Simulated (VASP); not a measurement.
# MoPd (P4/mmm) in VASP: single point with r2SCAN

Aim: the single point of MoPd with r2SCAN.

Everything below comes from runs of VASP 6.6.1. Logs are shortened: lines on timing, memory, paths and dates and some standing lists are left out, and cuts for length are marked.

## 1. The cell of the first run

Symmetry: P4/mmm, No. 123, tetragonal system. The conventional cell has a = 2.697 Å, b = 2.697 Å, c = 4.122 Å, α = 90.00°, β = 90.00°, γ = 90.00°. Mo (site symmetry 4/mmm) has 4 Mo at 2.70 Å and 8 Pd at 2.81 Å within 3.6 Å. Pd (site symmetry 4/mmm) has 4 Pd at 2.70 Å and 8 Mo at 2.81 Å within 3.6 Å.

## 2. Single point, r2SCAN

Input file POSCAR:

```
MoPd
1.0
    2.6967762187      0.0000000000      0.0000000000
    0.0000000000      2.6967762187      0.0000000000
    0.0000000000      0.0000000000      4.1223813023
Mo Pd
1 1
Direct
    0.5000000000      0.5000000000      0.5000000000
    0.0000000000      0.0000000000      0.0000000000
```

Input file INCAR.step1:

```
  PREC = Accurate
  ENCUT = 520
  ISMEAR = 0
  SIGMA = 0.1
  LREAL = F
  LASPH = T
  NELM = 100
  NBANDS = 19
  GGA = PE
  ALGO = Normal
  EDIFF = 1E-4
  LWAVE = T
  LCHARG = F
```

Input file INCAR.step2:

```
  PREC = Accurate
  ENCUT = 520
  EDIFF = 1E-6
  ISMEAR = 0
  SIGMA = 0.1
  LREAL = F
  LASPH = T
  NELM = 100
  ALGO = Normal
  ISIF = 2
  LWAVE = F
  LCHARG = T
  METAGGA = R2SCAN
  LMIXTAU = T
  LELF = T
  LVHAR = T
  NBANDS = 19
  ISTART = 1
```

Input file KPOINTS:

```
regular mesh
0
Gamma
  20 20 14
```

Potentials or basis: VASP PAW PBE potentials, release 64 (Mo_sv, Pd).

Started as:

```bash
> cat potpaw_PBE.64/Mo_sv/POTCAR potpaw_PBE.64/Pd/POTCAR > POTCAR
> cp INCAR.step1 INCAR
> mpirun -np 1 vasp_std > vasp.out
> cp INCAR.step2 INCAR
> mpirun -np 1 vasp_std > vasp.out
```

OUTCAR:

```text
PREC = Accurate
   ENCUT = 520
   EDIFF = 1E-6
   ISMEAR = 0
   LREAL = F
   LASPH = T
   NELM = 100
   ISIF = 2
   METAGGA = R2SCAN
   ISTART = 1

 ion  position               nearest neighbor table
   1  0.500  0.500  0.500-   2 2.81   2 2.81   2 2.81   2 2.81   2 2.81   2 2.81   2 2.81   2 2.81

   2  0.000  0.000  0.000-   1 2.81   1 2.81   1 2.81   1 2.81   1 2.81   1 2.81   1 2.81   1 2.81

  LATTYP: Found a simple tetragonal cell.
 ALAT       =     2.6967762187
 C/A-ratio  =     1.5286330670

  Lattice vectors:

 A1 = (   2.6967762187,   0.0000000000,   0.0000000000)
 A2 = (   0.0000000000,   2.6967762187,   0.0000000000)
 A3 = (   0.0000000000,   0.0000000000,   4.1223813023)

Analysis of symmetry for initial positions (statically):
=====================================================================
 Subroutine PRICEL returns:
 Original cell was already a primitive cell.

 Routine SETGRP: Setting up the symmetry group for a
 simple tetragonal supercell.

 Subroutine GETGRP returns: Found 16 space group operations
 (whereof 16 operations were pure point group operations)
 out of a pool of 16 trial point group operations.

The static configuration has the point symmetry D_4h.

Analysis of symmetry for dynamics (positions and initial velocities):
=====================================================================
 Subroutine PRICEL returns:
 Original cell was already a primitive cell.

 Routine SETGRP: Setting up the symmetry group for a
 simple tetragonal supercell.

 Subroutine GETGRP returns: Found 16 space group operations
 (whereof 16 operations were pure point group operations)
 out of a pool of 16 trial point group operations.

The dynamic configuration has the point symmetry D_4h.

 Subroutine INISYM returns: Found 16 space group operations
 (whereof 16 operations are pure point group operations),
 and found     1 'primitive' translations

----------------------------------------------------------------------------------------

                                     Primitive cell

  volume of cell :      29.9804

  direct lattice vectors                    reciprocal lattice vectors
     2.696776219  0.000000000  0.000000000     0.370813119  0.000000000  0.000000000
     0.000000000  2.696776219  0.000000000     0.000000000  0.370813119  0.000000000
     0.000000000  0.000000000  4.122381302     0.000000000  0.000000000  0.242578240

  length of vectors
     2.696776219  2.696776219  4.122381302     0.370813119  0.370813119  0.242578240

  position of ions in fractional coordinates (direct lattice)
     0.500000000  0.500000000  0.500000000
     0.000000000  0.000000000  0.000000000

  ion indices of the primitive-cell ions
   primitive index   ion index
                 1           1
                 2           2

----------------------------------------------------------------------------------------

 KPOINTS: regular mesh

Automatic generation of k-mesh.
 Grid dimensions read from file:
 generate k-points for:   20   20   14

 Generating k-lattice:

  Cartesian coordinates                     Fractional coordinates (reciprocal lattice)
     0.018540656  0.000000000  0.000000000     0.050000000  0.000000000  0.000000000
     0.000000000  0.018540656  0.000000000     0.000000000  0.050000000  0.000000000
     0.000000000  0.000000000  0.017327017     0.000000000  0.000000000  0.071428571

  Length of vectors
     0.018540656  0.018540656  0.017327017

  Shift w.r.t. Gamma in fractional coordinates (k-lattice)
     0.000000000  0.000000000  0.000000000

 Subroutine IBZKPT returns following result:
 ===========================================

 Found    528 irreducible k-points:

 Following reciprocal coordinates:
            Coordinates               Weight
  0.000000  0.000000  0.000000      1.000000
  0.050000  0.000000  0.000000      4.000000
  0.100000  0.000000  0.000000      4.000000
  0.150000  0.000000  0.000000      4.000000
  0.200000  0.000000  0.000000      4.000000
  0.250000  0.000000  0.000000      4.000000
[... 16 lines left out ...]
  0.150000  0.100000  0.000000      8.000000
  0.200000  0.100000  0.000000      8.000000
 [... further k-points ...]
   k-points           NKPTS =    528   k-points in BZ     NKDIM =    528   number of bands    NBANDS=     19
   number of dos      NEDOS =    301   number of ions     NIONS =      2
   total plane-waves  NPLWV =  12800
   dimension x,y,z NGX =    20 NGY =   20 NGZ =   32
   dimension x,y,z NGXF=    40 NGYF=   40 NGZF=   64
   ions per type =               1   1
   NGX,Y,Z   is equivalent  to a cutoff of  12.33, 12.33, 12.90 a.u.
   NGXF,Y,Z  is equivalent  to a cutoff of  24.66, 24.66, 25.81 a.u.
 SYSTEM =  unknown system
   PREC   = accura    normal or accurate (medium, high low for compatibility)
   ISTART =      1    job   : 0-new  1-cont  2-samecut
   ICHARG =      0    charge: 1-file 2-atom 10-const
   ISPIN  =      1    spin polarized calculation?
   LNONCOLLINEAR =      F non collinear calculations
   LSORBIT =      F    spin-orbit coupling
   LASPH  =      T    aspherical Exc in radial PAW
   ENCUT  =  520.0 eV  38.22 Ry    6.18 a.u.   5.01  5.01  7.66*2*pi/ulx,y,z
   NELM   =    100;   NELMIN=  2; NELMDL=  0     # of ELM steps
   EDIFF  = 0.1E-05   stopping-criterion for ELM
   LREAL  =      F    real-space projection
[... 7 lines left out ...]
   TEBEG  =    0.0;   TEEND  =   0.0 temperature during run
   PSTRESS=    0.0 pullay stress
   NELECT =      24.0000    total number of electrons
   NUPDOWN=      -1.0000    fix difference up-down
   EMIN   =  10.00;   EMAX   =-10.00  energy-range for DOS
   EFERMI =   0.00;   METHOD = LEGACY
   ISMEAR =     0;   SIGMA  =   0.10  broadening in eV -4-tet -1-fermi 0-gaus
   EFERMI_NEDOS =   21; number of points for ismear=-14 and -15
   IALGO  =     38    algorithm
   IMIX   =      4    mixing-type and parameters
     AMIX     =   0.40;   BMIX     =  1.00
     AMIX_MAG =   1.60;   BMIX_MAG =  1.00
  volume/ion in A,a.u.               =      14.99       101.16
  Fermi-wavevector in a.u.,A,eV,Ry     =   1.520078  2.872531 31.438133  2.310638
  Thomas-Fermi vector in A             =   2.628977
   LORBIT       =      0    0 simple, 1 ext, 2 COOP (PROOUT), +10 PAW based schemes
   METAGGA = R2SCAN    functional components
   LHFCALC =     F    Hartree Fock is set to
   AEXX    =    0.0000 exact exchange contribution
   IVDW    =     0    specifies the selected vdW correction
   LEPSILON=     F    determine dielectric tensor
   LRPA    =     F    only Hartree local field effects (RPA)
 non-spin polarized calculation
 Gauss-broadening in eV      SIGMA  =   0.10
  energy-cutoff  :      520.00
  volume of cell :       29.98
 maximum number of plane-waves:       828
   NGX = 11   NGY = 11   NGZ = 15

 number of electron      24.0000001 magnetization

 Free energy of the ion-electron system (eV)
  ---------------------------------------------------
  ext. energy  EPLUGINS =         0.00000000
  ---------------------------------------------------
  free energy    TOTEN  =       -48.93509183 eV

  energy without entropy =      -48.92511442  energy(sigma->0) =      -48.93010312

 E-fermi :  11.7297     XC(G=0): -14.5779

 val. band max:       11.7295041746   @ k =   0.1000   0.1000   0.1429
 cond. band min:      11.7358285003   @ k =   0.4000   0.2000   0.5000
 fundamental gap:      0.0063243258
 Fermi energy:        11.7297001873

 k-point     1 :       0.0000    0.0000    0.0000
  band No.  band energies     occupation
      1     -51.4519      2.00000
      2     -24.8286      2.00000
      3     -24.1660      2.00000
      4     -24.1660      2.00000
      5       3.7235      2.00000
      6       5.3874      2.00000
[... 11 lines left out ...]
     18      25.7197      0.00000
     19      25.7197      0.00000

 k-point     2 :       0.0500    0.0000    0.0000
  band No.  band energies     occupation
      1     -51.4484      2.00000
      2     -24.8256      2.00000
      3     -24.1958      2.00000
      4     -24.1636      2.00000
      5       3.7963      2.00000
      6       5.4382      2.00000
[... 11 lines left out ...]
     18      25.4090      0.00000
     19      25.8814      0.00000

 k-point     3 :       0.1000    0.0000    0.0000
  band No.  band energies     occupation
      1     -51.4383      2.00000
      2     -24.8170      2.00000
      3     -24.2815      2.00000
      4     -24.1565      2.00000
      5       4.0094      2.00000
      6       5.5722      2.00000
[... 11 lines left out ...]
     18      24.6424      0.00000
     19      26.3456      0.00000

 k-point     4 :       0.1500    0.0000    0.0000
  band No.  band energies     occupation
      1     -51.4226      2.00000
      2     -24.8035      2.00000
      3     -24.4135      2.00000
      4     -24.1454      2.00000
      5       4.3476      2.00000
      6       5.7503      2.00000
[... 11 lines left out ...]
     18      23.8132      0.00000
     19      27.0621      0.00000

 k-point     5 :       0.2000    0.0000    0.0000
  band No.  band energies     occupation
      1     -51.4027      2.00000
      2     -24.7865      2.00000
      3     -24.5771      2.00000
      4     -24.1314      2.00000
      5       4.7864      2.00000
      6       5.9505      2.00000
[... 11 lines left out ...]
     18      23.3357      0.00000
     19      27.9746      0.00000
[... 334 lines left out ...]
      2     -25.3057      2.00000
      3     -24.7027      2.00000
      4     -24.0932      2.00000
      5       6.8702      2.00000
      6       6.9688      2.00000
[... 11 lines left out ...]
     18      24.6588      0.00000
     19      26.1513      0.00000

 k-point    22 :       0.1000    0.1000    0.0000
  band No.  band energies     occupation
      1     -51.4248      2.00000
      2     -24.8053      2.00000
      3     -24.2773      2.00000
      4     -24.2653      2.00000
      5       4.2886      2.00000
      6       5.7789      2.00000
[... 11 lines left out ...]
     18      25.0807      0.00000
     19      25.2673      0.00000

 k-point    23 :       0.1500    0.1000    0.0000
  band No.  band energies     occupation
      1     -51.4092      2.00000
      2     -24.7917      2.00000
      3     -24.4030      2.00000
      4     -24.2590      2.00000
      5       4.6165      2.00000
      6       5.9725      2.00000
[... 11 lines left out ...]
     18      24.1517      0.00000
     19      25.8008      0.00000

 k-point    24 :       0.2000    0.1000    0.0000
  band No.  band energies     occupation
      1     -51.3893      2.00000
      2     -24.7746      2.00000
      3     -24.5656      2.00000
      4     -24.2443      2.00000
      5       5.0374      2.00000
      6       6.1738      2.00000
[... 11 lines left out ...]
     18      23.4132      0.00000
     19      26.5444      0.00000

 [... further k-points ...]

------------------------ aborting loop because EDIFF is reached ----------------------------------------

  FORCE on cell =-STRESS in cart. coord.  units (eV):
  Direction    XX          YY          ZZ          XY          YZ          ZX
  --------------------------------------------------------------------------------------
  -------------------------------------------------------------------------------------
  Total        0.1722046      0.1722046      0.1622140      0.0000000      0.0000000     -0.0000000
  in kB        9.2027468      9.2027468      8.6688407      0.0000000      0.0000000     -0.0000000
  external PRESSURE =       9.0247781 kB  Pullay stress =       0.0000000 kB

 VOLUME and BASIS-vectors are now :
 -----------------------------------------------------------------------------
  energy-cutoff  :      520.00
  volume of cell :       29.98
      direct lattice vectors                 reciprocal lattice vectors
     2.696776219  0.000000000  0.000000000     0.370813119  0.000000000  0.000000000
     0.000000000  2.696776219  0.000000000     0.000000000  0.370813119  0.000000000
     0.000000000  0.000000000  4.122381302     0.000000000  0.000000000  0.242578240

 POSITION                                       TOTAL-FORCE (eV/Angst)
 -----------------------------------------------------------------------------------
      1.34839      1.34839      2.06119         0.000000      0.000000      0.000000
      0.00000      0.00000      0.00000         0.000000      0.000000      0.000000
 -----------------------------------------------------------------------------------
    total drift:                                0.000000      0.000000      0.000000

  FREE ENERGIE OF THE ION-ELECTRON SYSTEM (eV)
  ---------------------------------------------------
  free  energy   TOTEN  =       -48.9350918259 eV

  energy  without entropy=      -48.9251144185  energy(sigma->0) =      -48.93010312
```

Run time: 7.1 min. Hardware: 1 thread of AMD EPYC 9R45 (Zen 5), shared host; peak memory 0.37 GiB.

Results:

- Free energy: -48.9351 eV
- Pressure: 0.9 GPa
- Band gap on the k mesh: zero (bands 12 and 13 overlap by 2.45 eV)

Levels at points of the mesh, in eV from the Fermi level:
```tsv
k point	band 10	band 11	band 12	band 13	band 14	band 15
(0.00, 0.00, 0.00)	-3.06	-1.57	-1.09	2.17	2.65	2.65
(0.50, 0.00, 0.00)	-2.89	-2.34	-2.32	0.57	1.99	2.12
(0.50, 0.50, 0.00)	-0.24	1.46	1.46	2.53	3.78	3.78
(0.00, 0.00, 0.50)	-2.55	-2.55	-1.52	-0.95	1.33	1.33
(0.50, 0.00, 0.50)	-2.35	0.05	0.50	0.98	1.50	2.63
(0.50, 0.50, 0.50)	-2.68	-2.68	-0.38	1.20	5.20	9.47
```

Caveat: the PAW data sets were made with another functional, which shifts forces and pressure a little.
